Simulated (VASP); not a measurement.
# CS2 (Fm-3m) in VASP: a series of runs

Runs on CS2. Level: PBEsol. Tasks: single point.

All numbers are computed with VASP 6.6.1; they aren't measurements. Logs are shortened: lines on timing, memory, paths and dates and some standing lists are left out, and cuts for length are marked.

## Step 1: Starting point

It takes space group Fm-3m (No. 225, cubic). The conventional cell has a = 5.090 Å, b = 5.090 Å, c = 5.090 Å, α = 90.00°, β = 90.00°, γ = 90.00°. Around C (site symmetry m-3m) lie 8 S at 2.20 Å. S (site symmetry -43m) has 4 C at 2.20 Å as nearest neighbours.

The cell comes from a database or a generator and needn't be the stable form of this composition.

## Step 2: Single point, PBEsol

Input file INCAR:

```
ALGO = Normal
EDIFF = 1E-6
ENCUT = 520
GGA = PS
ISIF = 2
ISMEAR = 0
LASPH = True
LCHARG = False
LREAL = False
LWAVE = False
NBANDS = 15
NELM = 60
PREC = Accurate
SIGMA = 0.05
```

Input file KPOINTS:

```
k-points
0
Gamma
  6 6 6
```

Input file POSCAR:

```
CS2
1.0
    0.0000000000      2.5451909267      2.5451909267
    2.5451909267      0.0000000000      2.5451909267
    2.5451909267      2.5451909267      0.0000000000
C S
1 2
Direct
    0.0000000000      0.0000000000      0.0000000000
    0.2500000000      0.2500000000      0.2500000000
    0.7500000000      0.7500000000      0.7500000000
```

Potentials or basis: VASP PAW PBE potentials, release 64 (C, S).

On the command line:

```bash
cat potpaw_PBE.64/C/POTCAR potpaw_PBE.64/S/POTCAR > POTCAR
mpirun -np 1 vasp_std > vasp.out
```

OUTCAR:

```text
EDIFF = 1E-6
   ENCUT = 520
   GGA = PS
   ISIF = 2
   ISMEAR = 0
   LASPH = True
   LREAL = False
   NELM = 60
   PREC = Accurate

 ion  position               nearest neighbor table
   1  0.000  0.000  0.000-   3 2.20   3 2.20   3 2.20   2 2.20   3 2.20   2 2.20   2 2.20   2 2.20

   2  0.250  0.250  0.250-   1 2.20   1 2.20   1 2.20   1 2.20   3 2.55   3 2.55   3 2.55   3 2.55
                             3 2.55   3 2.55
   3  0.750  0.750  0.750-   1 2.20   1 2.20   1 2.20   1 2.20   2 2.55   2 2.55   2 2.55   2 2.55
                             2 2.55   2 2.55

  LATTYP: Found a face centered cubic cell.
 ALAT       =     5.0903818534

  Lattice vectors:

 A1 = (   0.0000000000,   2.5451909267,   2.5451909267)
 A2 = (   2.5451909267,   0.0000000000,   2.5451909267)
 A3 = (   2.5451909267,   2.5451909267,   0.0000000000)

Analysis of symmetry for initial positions (statically):
=====================================================================
 Subroutine PRICEL returns:
 Original cell was already a primitive cell.

 Routine SETGRP: Setting up the symmetry group for a
 face centered cubic supercell.

 Subroutine GETGRP returns: Found 48 space group operations
 (whereof 48 operations were pure point group operations)
 out of a pool of 48 trial point group operations.

The static configuration has the point symmetry O_h .

Analysis of symmetry for dynamics (positions and initial velocities):
=====================================================================
 Subroutine PRICEL returns:
 Original cell was already a primitive cell.

 Routine SETGRP: Setting up the symmetry group for a
 face centered cubic supercell.

 Subroutine GETGRP returns: Found 48 space group operations
 (whereof 48 operations were pure point group operations)
 out of a pool of 48 trial point group operations.

The dynamic configuration has the point symmetry O_h .

 Subroutine INISYM returns: Found 48 space group operations
 (whereof 48 operations are pure point group operations),
 and found     1 'primitive' translations

----------------------------------------------------------------------------------------

                                     Primitive cell

  volume of cell :      32.9755

  direct lattice vectors                    reciprocal lattice vectors
     0.000000000  2.545190927  2.545190927    -0.196448917  0.196448917  0.196448917
     2.545190927  0.000000000  2.545190927     0.196448917 -0.196448917  0.196448917
     2.545190927  2.545190927  0.000000000     0.196448917  0.196448917 -0.196448917

  length of vectors
     3.599443527  3.599443527  3.599443527     0.340259505  0.340259505  0.340259505

  position of ions in fractional coordinates (direct lattice)
     0.000000000  0.000000000  0.000000000
     0.250000000  0.250000000  0.250000000
     0.750000000  0.750000000  0.750000000

  ion indices of the primitive-cell ions
   primitive index   ion index
                 1           1
                 2           2
                 3           3

----------------------------------------------------------------------------------------

 KPOINTS: k-points

Automatic generation of k-mesh.
 Grid dimensions read from file:
 generate k-points for:    6    6    6

 Generating k-lattice:

  Cartesian coordinates                     Fractional coordinates (reciprocal lattice)
    -0.032741486  0.032741486  0.032741486     0.166666667  0.000000000  0.000000000
     0.032741486 -0.032741486  0.032741486     0.000000000  0.166666667  0.000000000
     0.032741486  0.032741486 -0.032741486     0.000000000  0.000000000  0.166666667

  Length of vectors
     0.056709917  0.056709917  0.056709917

  Shift w.r.t. Gamma in fractional coordinates (k-lattice)
     0.000000000  0.000000000  0.000000000

 Subroutine IBZKPT returns following result:
 ===========================================

 Found     16 irreducible k-points:

 Following reciprocal coordinates:
            Coordinates               Weight
  0.000000  0.000000  0.000000      1.000000
  0.166667  0.000000  0.000000      8.000000
  0.333333  0.000000  0.000000      8.000000
  0.500000  0.000000  0.000000      4.000000
  0.166667  0.166667  0.000000      6.000000
  0.333333  0.166667  0.000000     24.000000
[... 8 lines left out ...]
 -0.333333  0.333333  0.166667     24.000000
 -0.333333  0.500000  0.166667     12.000000
   k-points           NKPTS =     16   k-points in BZ     NKDIM =     16   number of bands    NBANDS=     15
   number of dos      NEDOS =    301   number of ions     NIONS =      3
   total plane-waves  NPLWV =  21952
   dimension x,y,z NGX =    28 NGY =   28 NGZ =   28
   dimension x,y,z NGXF=    56 NGYF=   56 NGZF=   56
   ions per type =               1   2
   NGX,Y,Z   is equivalent  to a cutoff of  12.93, 12.93, 12.93 a.u.
   NGXF,Y,Z  is equivalent  to a cutoff of  25.86, 25.86, 25.86 a.u.
 SYSTEM =  unknown system
   PREC   = accura    normal or accurate (medium, high low for compatibility)
   ISTART =      0    job   : 0-new  1-cont  2-samecut
   ICHARG =      2    charge: 1-file 2-atom 10-const
   ISPIN  =      1    spin polarized calculation?
   LNONCOLLINEAR =      F non collinear calculations
   LSORBIT =      F    spin-orbit coupling
   LASPH  =      T    aspherical Exc in radial PAW
   ENCUT  =  520.0 eV  38.22 Ry    6.18 a.u.   6.69  6.69  6.69*2*pi/ulx,y,z
   NELM   =     60;   NELMIN=  2; NELMDL= -5     # of ELM steps
   EDIFF  = 0.1E-05   stopping-criterion for ELM
   LREAL  =      F    real-space projection
   EDIFFG = 0.1E-04   stopping-criterion for IOM
   NSW    =      0    number of steps for IOM
   IBRION =     -1    ionic relax: 0-MD 1-quasi-New 2-CG
   NFREE  =      0    steps in history (QN), initial steepest desc. (CG)
   ISIF   =      2    stress and relaxation
   ISYM   =      2    0-nonsym 1-usesym 2-fastsym
   POTIM  = 0.5000    time-step for ionic-motion
   TEBEG  =    0.0;   TEEND  =   0.0 temperature during run
   PSTRESS=    0.0 pullay stress
   NELECT =      16.0000    total number of electrons
   NUPDOWN=      -1.0000    fix difference up-down
   EMIN   =  10.00;   EMAX   =-10.00  energy-range for DOS
   EFERMI =   0.00;   METHOD = LEGACY
   ISMEAR =     0;   SIGMA  =   0.05  broadening in eV -4-tet -1-fermi 0-gaus
   EFERMI_NEDOS =   21; number of points for ismear=-14 and -15
   IALGO  =     38    algorithm
   IMIX   =      4    mixing-type and parameters
     AMIX     =   0.40;   BMIX     =  1.00
     AMIX_MAG =   1.60;   BMIX_MAG =  1.00
  volume/ion in A,a.u.               =      10.99        74.18
  Fermi-wavevector in a.u.,A,eV,Ry     =   1.286425  2.430991 22.516134  1.654889
  Thomas-Fermi vector in A             =   2.418500
   LORBIT       =      0    0 simple, 1 ext, 2 COOP (PROOUT), +10 PAW based schemes
   GGA     = PS    functional components
   LHFCALC =     F    Hartree Fock is set to
   AEXX    =    0.0000 exact exchange contribution
   IVDW    =     0    specifies the selected vdW correction
   LEPSILON=     F    determine dielectric tensor
   LRPA    =     F    only Hartree local field effects (RPA)
 non-spin polarized calculation
 Gauss-broadening in eV      SIGMA  =   0.05
  energy-cutoff  :      520.00
  volume of cell :       32.98
 maximum number of plane-waves:       911
   NGX = 13   NGY = 13   NGZ = 13

 number of electron      15.9999998 magnetization

 Free energy of the ion-electron system (eV)
  ---------------------------------------------------
  ext. energy  EPLUGINS =         0.00000000
  ---------------------------------------------------
  free energy    TOTEN  =       -11.52422218 eV

  energy without entropy =      -11.52260484  energy(sigma->0) =      -11.52341351

 E-fermi :  10.4022     XC(G=0): -12.2341

 val. band max:       10.3614848239   @ k =   0.5000   0.1667   0.0000
 cond. band min:      10.7071511987   @ k =   0.3333   0.3333   0.0000
 fundamental gap:      0.3456663748
 Fermi energy:        10.4021558163

 k-point     1 :       0.0000    0.0000    0.0000
  band No.  band energies     occupation
      1      -9.5437      2.00000
      2       1.3556      2.00000
      3       5.2155      2.00000
      4       5.2155      2.00000
      5       5.2155      2.00000
      6       5.6269      2.00000
      7       6.2233      2.00000
      8       6.2233      2.00000
      9       6.2233      2.00000
     10      12.1123      0.00000
     11      12.1123      0.00000
     12      12.1123      0.00000
     13      15.9133      0.00000
     14      15.9133      0.00000
     15      20.4385      0.00000

 k-point     2 :       0.1667    0.0000    0.0000
  band No.  band energies     occupation
      1      -9.1344      2.00000
      2      -0.1863      2.00000
      3       3.2622      2.00000
      4       4.5684      2.00000
      5       4.5684      2.00000
      6       6.1247      2.00000
      7       6.8029      2.00000
      8       6.8029      2.00000
      9       9.5042      2.00000
     10      11.6125      0.00000
     11      11.6125      0.00000
     12      12.0957      0.00000
     13      17.9356      0.00000
     14      17.9356      0.00000
     15      20.9048      0.00000
[... 221 lines left out ...]
      3      -1.8749      2.00000
      4       1.2063      2.00000
      5       5.5773      2.00000
      6       5.8325      2.00000
      7       9.3797      2.00000
      8      10.7864      0.00000
      9      11.3001      0.00000
     10      12.3197      0.00000
     11      14.0563      0.00000
     12      14.8733      0.00000
     13      19.0313      0.00000
     14      22.2413      0.00000
     15      22.7384      0.00000

 k-point    16 :      -0.3333    0.5000    0.1667
  band No.  band energies     occupation
      1      -5.1505      2.00000
      2      -3.5850      2.00000
      3      -3.2604      2.00000
      4       0.6590      2.00000
      5       3.9372      2.00000
      6       7.6279      2.00000
      7       8.3798      2.00000
      8      11.7892      0.00000
      9      12.8410      0.00000
     10      13.7463      0.00000
     11      13.9483      0.00000
     12      13.9675      0.00000
     13      19.4378      0.00000
     14      21.0782      0.00000
     15      22.5374      0.00000

------------------------ aborting loop because EDIFF is reached ----------------------------------------

  FORCE on cell =-STRESS in cart. coord.  units (eV):
  Direction    XX          YY          ZZ          XY          YZ          ZX
  --------------------------------------------------------------------------------------
  -------------------------------------------------------------------------------------
  Total        6.4568249      6.4568249      6.4568249     -0.0000000     -0.0000000      0.0000000
  in kB      313.7173201    313.7173201    313.7173201     -0.0000000     -0.0000000      0.0000000
  external PRESSURE =     313.7173201 kB  Pullay stress =       0.0000000 kB

 VOLUME and BASIS-vectors are now :
 -----------------------------------------------------------------------------
  energy-cutoff  :      520.00
  volume of cell :       32.98
      direct lattice vectors                 reciprocal lattice vectors
     0.000000000  2.545190927  2.545190927    -0.196448917  0.196448917  0.196448917
     2.545190927  0.000000000  2.545190927     0.196448917 -0.196448917  0.196448917
     2.545190927  2.545190927  0.000000000     0.196448917  0.196448917 -0.196448917

 POSITION                                       TOTAL-FORCE (eV/Angst)
 -----------------------------------------------------------------------------------
      0.00000      0.00000      0.00000         0.000000     -0.000000      0.000000
      1.27260      1.27260      1.27260        -0.000000     -0.000000      0.000000
      3.81779      3.81779      3.81779        -0.000000      0.000000     -0.000000
 -----------------------------------------------------------------------------------
    total drift:                               -0.000000     -0.000000     -0.000000

  FREE ENERGIE OF THE ION-ELECTRON SYSTEM (eV)
  ---------------------------------------------------
  free  energy   TOTEN  =       -11.5242221827 eV

  energy  without entropy=      -11.5226048446  energy(sigma->0) =      -11.52341351
```

Run time: 13 s. Hardware: 1 thread of AMD EPYC 7R43 (Zen 3), shared host; peak memory 0.1 GiB.

Results:

```yaml
Free_energy: -11.5242 eV
Pressure: 31.4 GPa
Band_gap_on_the_k_mesh: none (metal or under the smearing width)
```

Caveat: the pressure on the cell as given is tens of GPa; the PAW data sets were made with another functional, which shifts forces and pressure a little.

## Step 3: Single point, PBEsol

This run uses another cell than the first one, of 13.74 Å³/atom, 1.250 times its volume.

Input file INCAR:

```
SYSTEM = CS2
ALGO = Normal ; EDIFF = 1E-6
ENCUT = 520 ; GGA = PS
ISIF = 2 ; ISMEAR = 0
LASPH = .True. ; LCHARG = .False.
LREAL = .False. ; LWAVE = .False.
NBANDS = 15 ; NELM = 100
PREC = Accurate ; SIGMA = 0.05
```

Input file KPOINTS:

```
k-points
0
Gamma
  6 6 6
  0 0 0
```

Input file POSCAR:

```
CS2
1.0
    0.0000000000      2.7417238126      2.7417238126
    2.7417238126      0.0000000000      2.7417238126
    2.7417238126      2.7417238126      0.0000000000
C S
1 2
Direct
    0.0000000000      0.0000000000      0.0000000000
    0.2500000000      0.2500000000      0.2500000000
    0.7500000000      0.7500000000      0.7500000000
```

Potentials or basis: VASP PAW PBE potentials, release 64 (C, S).

On the command line:

```bash
cat potpaw_PBE.64/C/POTCAR potpaw_PBE.64/S/POTCAR > POTCAR
mpirun -np 1 vasp_std > vasp.out
```

OUTCAR:

```text
SYSTEM = CS2
   EDIFF = 1E-6
   ENCUT = 520
   GGA = PS
   ISIF = 2
   ISMEAR = 0
   LASPH = .True.
   LREAL = .False.
   NELM = 100
   PREC = Accurate

 ion  position               nearest neighbor table
   1  0.000  0.000  0.000-   3 2.37   3 2.37   3 2.37   2 2.37   3 2.37   2 2.37   2 2.37   2 2.37

   2  0.250  0.250  0.250-   1 2.37   1 2.37   1 2.37   1 2.37   3 2.74   3 2.74   3 2.74   3 2.74
                             3 2.74   3 2.74
   3  0.750  0.750  0.750-   1 2.37   1 2.37   1 2.37   1 2.37   2 2.74   2 2.74   2 2.74   2 2.74
                             2 2.74   2 2.74

  LATTYP: Found a face centered cubic cell.
 ALAT       =     5.4834476252

  Lattice vectors:

 A1 = (   0.0000000000,   2.7417238126,   2.7417238126)
 A2 = (   2.7417238126,   0.0000000000,   2.7417238126)
 A3 = (   2.7417238126,   2.7417238126,   0.0000000000)

Analysis of symmetry for initial positions (statically):
=====================================================================
 Subroutine PRICEL returns:
 Original cell was already a primitive cell.

 Routine SETGRP: Setting up the symmetry group for a
 face centered cubic supercell.

[... 178 lines left out ...]
      9       4.0534      2.00000
     10       8.7094      0.00000
     11       8.7094      0.00000
     12       8.7094      0.00000
     13      13.4763      0.00000
     14      13.4763      0.00000
[... 257 lines left out ...]
      2      -5.8210      2.00000
      3      -4.6354      2.00000
      4      -0.5792      2.00000
      5       1.6982      2.00000
      6       4.6588      2.00000
      7       5.1744      2.00000
      8       8.7062      0.00000
      9       8.7379      0.00000
     10       9.3145      0.00000
     11       9.8743      0.00000
     12      10.0933      0.00000
     13      15.1567      0.00000
     14      17.4374      0.00000
     15      18.4155      0.00000

------------------------ aborting loop because EDIFF is reached ----------------------------------------

  FORCE on cell =-STRESS in cart. coord.  units (eV):
  Direction    XX          YY          ZZ          XY          YZ          ZX
  --------------------------------------------------------------------------------------
  -------------------------------------------------------------------------------------
  Total       -0.0861613     -0.0861613     -0.0861613     -0.0000000     -0.0000000     -0.0000000
  in kB       -3.3490497     -3.3490497     -3.3490497     -0.0000000     -0.0000000     -0.0000000
  external PRESSURE =      -3.3490497 kB  Pullay stress =       0.0000000 kB

 VOLUME and BASIS-vectors are now :
 -----------------------------------------------------------------------------
  energy-cutoff  :      520.00
  volume of cell :       41.22
      direct lattice vectors                 reciprocal lattice vectors
     0.000000000  2.741723813  2.741723813    -0.182367020  0.182367020  0.182367020
     2.741723813  0.000000000  2.741723813     0.182367020 -0.182367020  0.182367020
     2.741723813  2.741723813  0.000000000     0.182367020  0.182367020 -0.182367020

 POSITION                                       TOTAL-FORCE (eV/Angst)
 -----------------------------------------------------------------------------------
      0.00000      0.00000      0.00000        -0.000000     -0.000000      0.000000
      1.37086      1.37086      1.37086        -0.000000     -0.000000     -0.000000
      4.11259      4.11259      4.11259         0.000000      0.000000      0.000000
 -----------------------------------------------------------------------------------
    total drift:                               -0.000000      0.000000      0.000000

  FREE ENERGIE OF THE ION-ELECTRON SYSTEM (eV)
  ---------------------------------------------------
  free  energy   TOTEN  =       -12.1829965312 eV

  energy  without entropy=      -12.1811599992  energy(sigma->0) =      -12.18207827
```

stdout:

```text
POSCAR found type information on POSCAR C S
 POSCAR found :  2 types and       3 ions
 scaLAPACK will be used
 -----------------------------------------------------------------------------
|                                                                             |
|                                                                             |
|     You enforced a specific xc type in the INCAR file but a different       |
|     I HOPE YOU KNOW WHAT YOU ARE DOING!                                     |
|                                                                             |
 -----------------------------------------------------------------------------

 LDA part: xc-table for (Slater+PW92), standard interpolation
 POSCAR, INCAR and KPOINTS ok, starting setup
 FFT: planning ... GRIDC
 FFT: planning ... GRID_SOFT
 FFT: planning ... GRID
 WAVECAR not read
 entering main loop
```

It took 16 s on 1 thread of AMD EPYC 7R43 (Zen 3), shared host; peak memory 0.12 GiB.

What came out:

```
Free energy            : -12.1830 eV
Pressure               : -0.3 GPa
Band gap on the k mesh : none (metal or under the smearing width)
```

Caveat: the PAW data sets were made with another functional, which shifts forces and pressure a little.
